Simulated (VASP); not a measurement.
# AgI: band edges against strain on one scale

AgI, interface, 32 atoms in the cell. PBE, strained superlattice; PAW potentials I, Ag (PBE set).

Units of each material: 4; Strain of each half: 0.01.

## Input

INCAR.step1:
```
PREC     = Accurate       # precision mode
ENCUT    = 380            # plane-wave cutoff, eV
EDIFF    = 1E-7           # SCF threshold, eV
ISMEAR   = 0              # smearing method
SIGMA    = 0.05           # smearing width, eV
ALGO     = Normal         # electronic algorithm
LREAL    = False          # projectors in reciprocal space
LASPH    = True           # aspherical terms in the spheres
NELM     = 100            # most SCF steps
LWAVE    = False          # write WAVECAR
LCHARG   = False          # write CHGCAR
IBRION   = 2              # ionic algorithm
NSW      = 30             # ionic steps
ISIF     = 3              # what is computed and relaxed
EDIFFG   = -0.005         # ionic threshold
KPAR     = 4             
```

INCAR.step2, as INCAR.step1 but for:
```
- ENCUT = 380
- EDIFF = 1E-7
- IBRION = 2
- NSW = 30
- ISIF = 3
- EDIFFG = -0.005
+ ENCUT = 320
+ EDIFF = 1E-6
+ LVHAR = True
```

INCAR.step4, as INCAR.step2 but for:
```
+ NCORE = 2
```

KPOINTS.step1:
```
k-points
0
Gamma
  6 6 6
```

KPOINTS.step2:
```
k-points
0
Gamma
  4 6 6
```

KPOINTS.step4:
```
k-points
0
Gamma
  4 6 1
```

POSCAR.step1:
```
AgI
1.0
    0.0000000000      3.2365000000      3.2365000000
    3.2365000000      0.0000000000      3.2365000000
    3.2365000000      3.2365000000      0.0000000000
I Ag
1 1
Direct
    0.2500000000      0.2500000000      0.2500000000
    0.0000000000      0.0000000000      0.0000000000
```

POSCAR.step2:
```
AgI
1.0
    6.6041858850      0.0000000000      0.0000000000
    0.0000000000      4.6698646235      0.0000000000
    0.0000000000      0.0000000000      4.6231659772
I Ag
2 2
Direct
    0.7500000000      0.5000000000      0.0000000000
    0.2500000000      0.0000000000      0.5000000000
    0.0000000000      0.0000000000      0.0000000000
    0.5000000000      0.5000000000      0.5000000000
```

POSCAR.step3:
```
AgI
1.0
    6.6041858850      0.0000000000      0.0000000000
    0.0000000000      4.6698646235      0.0000000000
    0.0000000000      0.0000000000      4.7165632697
I Ag
2 2
Direct
    0.7500000000      0.5000000000      0.0000000000
    0.2500000000      0.0000000000      0.5000000000
    0.0000000000      0.0000000000      0.0000000000
    0.5000000000      0.5000000000      0.5000000000
```

POSCAR.step4:
```
AgI
1.0
    6.6041858850      0.0000000000      0.0000000000
    0.0000000000      4.6698646235      0.0000000000
    0.0000000000      0.0000000000     37.3589169876
I Ag
16 16
Direct
    0.7500000000      0.5000000000      0.0000000000
    0.2500000000      0.0000000000      0.0618750000
    0.7500000000      0.5000000000      0.1237500000
    0.2500000000      0.0000000000      0.1856250000
    0.7500000000      0.5000000000      0.2475000000
    0.2500000000      0.0000000000      0.3093750000
    0.7500000000      0.5000000000      0.3712500000
    0.2500000000      0.0000000000      0.4331250000
    0.7500000000      0.5000000000      0.4950000000
    0.2500000000      0.0000000000      0.5581250000
    0.7500000000      0.5000000000      0.6212500000
    0.2500000000      0.0000000000      0.6843750000
    0.7500000000      0.5000000000      0.7475000000
    0.2500000000      0.0000000000      0.8106250000
    0.7500000000      0.5000000000      0.8737500000
    0.2500000000      0.0000000000      0.9368750000
    0.0000000000      0.0000000000      0.0000000000
    0.5000000000      0.5000000000      0.0618750000
    0.0000000000      0.0000000000      0.1237500000
    0.5000000000      0.5000000000      0.1856250000
    0.0000000000      0.0000000000      0.2475000000
    0.5000000000      0.5000000000      0.3093750000
    0.0000000000      0.0000000000      0.3712500000
    0.5000000000      0.5000000000      0.4331250000
    0.0000000000      0.0000000000      0.4950000000
    0.5000000000      0.5000000000      0.5581250000
    0.0000000000      0.0000000000      0.6212500000
    0.5000000000      0.5000000000      0.6843750000
    0.0000000000      0.0000000000      0.7475000000
    0.5000000000      0.5000000000      0.8106250000
    0.0000000000      0.0000000000      0.8737500000
    0.5000000000      0.5000000000      0.9368750000
```

Commands (each step's output is kept before the next begins):
```
cat potpaw_PBE.64/I/POTCAR potpaw_PBE.64/Ag/POTCAR > POTCAR
cp INCAR.step1 INCAR
cp KPOINTS.step1 KPOINTS
cp POSCAR.step1 POSCAR
mpirun -np 8 vasp_std > vasp.out
rm WAVECAR CHG
cp INCAR.step2 INCAR
cp KPOINTS.step2 KPOINTS
cp POSCAR.step2 POSCAR
mpirun -np 8 vasp_std > vasp.out
rm WAVECAR CHG
cp POSCAR.step3 POSCAR
mpirun -np 8 vasp_std > vasp.out
rm WAVECAR CHG
cp INCAR.step4 INCAR
cp KPOINTS.step4 KPOINTS
cp POSCAR.step4 POSCAR
mpirun -np 8 vasp_std > vasp.out
```

## Result

- Valence top per relative strain along the stack (eV): -1.62
- Conduction bottom per relative strain (eV): -1.24
- Valence top by core potentials (eV): -1.62

Limits: the edges are the highest filled and the lowest empty level on the mesh run, without spin-orbit coupling; the atoms keep their relative places in the strained layers; where strain splits an edge, another branch can lead in the pressed half than in the stretched one.

VASP 6.6.1 took 267 s on 8 cores (Intel Xeon 6975P-C (Granite Rapids)), a shared host.
